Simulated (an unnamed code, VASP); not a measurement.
# Si131Ge (amorphous Si) in two plane-wave programs, part 2 of 2

Aim: how closely do two programs agree when they are given the same cell, functional and k mesh? Of the first pair: The structure shown is the start of the unnamed-code relaxation below; VASP solves that cell, so the two are compared at the walk's first step.

VASP 6.6.1 and the unnamed code.

So far. Step 3 (VASP: single point, PBE, start cell, pair 1): The run ends at a pressure of -0.19 GPa, with forces up to 0.57 eV/Å.

## (4) Comparison

Known differences besides the potentials themselves: the cutoff is 420 eV in the unnamed code and 410 eV in VASP (PREC = Accurate, projectors in real space). Total energies have different zeros and are not compared.

Forces on 9 of the 132 atoms, those with the largest forces and the largest differences (eV/Å; atoms numbered as in POSCAR):

```
 atom         unnamed x, y, z            VASP x, y, z
  Si6   -0.020, -0.045, 0.422   -0.016, -0.044, 0.428
 Si23    0.015, -0.009, 0.030    0.019, -0.003, 0.024
 Si40   -0.137, 0.516, -0.029   -0.136, 0.521, -0.027
 Si42  -0.025, -0.019, -0.029  -0.025, -0.017, -0.025
 Si54  -0.010, -0.006, -0.004  -0.006, -0.012, -0.001
Si112    0.020, -0.430, 0.032    0.018, -0.434, 0.032
Si129  -0.211, -0.177, -0.429  -0.209, -0.176, -0.432
Si130    0.525, 0.155, -0.171    0.522, 0.154, -0.169
Ge132   -0.194, -0.029, 0.221   -0.191, -0.024, 0.215
```

The forces differ by 2.4 meV/Å r.m.s., which is 4.0 % of the r.m.s. force of 0.059 eV/Å (both taken over all components).

## (5) the unnamed code: relaxation, PBE

This run makes the geometry at which the two programs are then compared.

The structure compared here is the end of the unnamed-code relaxation.

This is the run of step 2 again, met here at its other cell.

## (6) VASP: single point, PBE, relaxed atoms in a fixed cell, pair 2

The same cell, functional, mesh and smearing now go to VASP, with its own data sets.

Input file INCAR:

```
SYSTEM = Si131Ge
PREC = Accurate
ENCUT = 410
EDIFF = 1E-06
NELM = 120
ISMEAR = 0
SIGMA = 0.025
LREAL = Auto
ALGO = Normal
GGA = PE
NBANDS = 361
LORBIT = 11
LWAVE = .FALSE.
LCHARG = .FALSE.
ISIF = 2
LASPH = .TRUE.
GGA_COMPAT = .FALSE.
EFERMI = MIDGAP
```

Input file POSCAR:

```
Si131Ge
1.0
   13.9657000000      0.0000000000      0.0000000000
    0.0000000000     13.9657000000      0.0000000000
    0.0000000000      0.0000000000     13.9657000000
Si Ge
131 1
Direct
    0.1019900000      0.1865300000      0.3614100000
    0.1032800000      0.9979100000      0.7927700000
[... 2 atom lines left out ...]
    0.6414700000      0.7633900000      0.1610300000
    0.6954400000      0.0673800000      0.0928400000
    0.7985400000      0.8153900000      0.1814700000
    0.6809700000      0.8577000000      0.7606100000
    0.9148400000      0.7148800000      0.9019500000
    0.8437400000      0.1656200000      0.6830200000
[... 12 atom lines left out ...]
    0.9698500000      0.1093700000      0.0474800000
[... 1 atom line left out ...]
    0.8313200000      0.9726600000      0.1166200000
[... 3 atom lines left out ...]
    0.9545400000      0.8656300000      0.6258400000
    0.9879100000      0.1395200000      0.6019300000
    0.9135300000      0.2423500000      0.9560800000
[... 8 atom lines left out ...]
    0.6591000000      0.2531400000      0.8876900000
[... 4 atom lines left out ...]
    0.9402900000      0.7739200000      0.1018600000
    0.9321000000      0.9930000000      0.2500400000
[... 4 atom lines left out ...]
    0.4232500000      0.0529000000      0.0858000000
    0.4037100000      0.1918200000      0.9877600000
[... 1 atom line left out ...]
    0.6265700000      0.2763800000      0.2601300000
[... 4 atom lines left out ...]
    0.4329000000      0.3844400000      0.8053000000
    0.5975100000      0.7382600000      0.6679700000
    0.5557900000      0.0303500000      0.1853300000
    0.3529900000      0.0444100000      0.6849800000
[... 1 atom line left out ...]
    0.7167700000      0.3768900000      0.7860700000
[... 6 atom lines left out ...]
    0.5840900000      0.8144500000      0.0043900000
[... 1 atom line left out ...]
    0.4963800000      0.2335100000      0.8496000000
[... 13 atom lines left out ...]
    0.4977200000      0.1230800000      0.7158100000
[... 1 atom line left out ...]
    0.5261600000      0.6864300000      0.9119300000
[... 2 atom lines left out ...]
    0.8962600000      0.2417600000      0.2232900000
[... 4 atom lines left out ...]
    0.7439400000      0.2173500000      0.1521000000
    0.6353600000      0.3019600000      0.5423000000
[... 2 atom lines left out ...]
    0.9417500000      0.9789200000      0.8543800000
[... 5 atom lines left out ...]
    0.8389300000      0.9154600000      0.7298800000
    0.8175200000      0.4857800000      0.8781600000
    0.7560300000      0.0319900000      0.6426600000
[... 1 atom line left out ...]
    0.4333600000      0.8995400000      0.0115100000
    0.7131900000      0.8840400000      0.9240500000
[... 1 atom line left out ...]
    0.5358900000      0.1662300000      0.5543700000
[... 2 atom lines left out ...]
    0.7606700000      0.3020100000      0.0132100000
    0.7717600000      0.3108500000      0.6405100000
[... 4 atom lines left out ...]
    0.8779000000      0.8761800000      0.9758800000
[... 1 atom line left out ...]
    0.7506600000      0.4651200000      0.0404800000
[... 1 atom line left out ...]
    0.5316100000      0.8669800000      0.2346300000
[... 1 atom line left out ...]
    0.6276300000      0.0204900000      0.7500600000
    0.8593900000      0.1253600000      0.8489200000
[... 1 atom line left out ...]
    0.7013600000      0.0738700000      0.9051800000
```

Input file KPOINTS:

```
Automatic mesh
0
Gamma
1 1 1
0 0 0
```

Potentials, in the order of the species: Si and Ge_d (PBE family, release 64).

Command:

```console
$ export OMP_NUM_THREADS=3
$ mpirun -np 1 vasp_gam
```

Numbers of over 12 decimals in the logs are rounded to 6 here.

The program printed:

```text
[... set-up lines as in an earlier step ...]
 entering main loop
       N       E                     dE             d eps       ncg     rms          rms(c)
DAV:   1     0.263895539486E+04    0.26390E+04   -0.19779E+05   730   0.115E+03
DAV:   2    -0.313189396711E+03   -0.29521E+04   -0.27488E+04   890   0.216E+02
DAV:   3    -0.682418417008E+03   -0.36923E+03   -0.35639E+03   875   0.831E+01
DAV:   4    -0.700460150497E+03   -0.18042E+02   -0.17693E+02   916   0.218E+01
[...]
DAV:  17    -0.687540169901E+03   -0.29881E-05   -0.17779E-06   628   0.201E-03    0.318E-03
DAV:  18    -0.687540171053E+03   -0.11513E-05   -0.14931E-06   524   0.180E-03    0.150E-03
DAV:  19    -0.687540171211E+03   -0.15850E-06   -0.29770E-07   460   0.910E-04
   1 F= -.68754017E+03 E0= -.68754017E+03  d E =-.108877E-04
```

OUTCAR, selected parts (step 6):

```text
  FREE ENERGIE OF THE ION-ELECTRON SYSTEM (eV)
  ---------------------------------------------------
  free  energy   TOTEN  =      -687.5401712113 eV

  energy  without entropy=     -687.5401603236  energy(sigma->0) =     -687.54016577
```

The run ends at a pressure of -0.18 GPa, with forces up to 0.020 eV/Å.

## (7) Differences

The two programs side by side:

```
              quantity  unnamed  VASP  difference
gap on the k mesh (eV)   0.141  0.140       0.000
```

The largest component of a force difference here is 6 meV/Å. A gap on the mesh is an upper bound, since the band edges may lie between its points.

## (8) What came out

- r.m.s. force difference (single point, PBE, start cell, pair 1): 2.4 meV/Å
- difference in gap on the k mesh (single point, PBE, relaxed atoms in a fixed cell, pair 2): 4.4e-4 eV

The r.m.s. force difference is 2.4 meV/Å (single point, PBE, start cell, pair 1), within the 12 meV/Å picked in this series as the mark of a large difference. How closely two codes agree says nothing of how well the functional describes the real material.

[Lines on the potential files, build, host, timing and source positions are cut from VASP's logs without a mark.]

[Logs are printed without paths, hosts, clocks, repeated set-up lines and the standing remarks that a program may print on its own settings, such as how far it seeks lower states.]

[Hosts, paths, dates, database ids (printed as entryN), source tags and the programs' standing remarks are cut or masked in the printed files.]

[VASP runs that did not converge can be left out without a line of their own.]
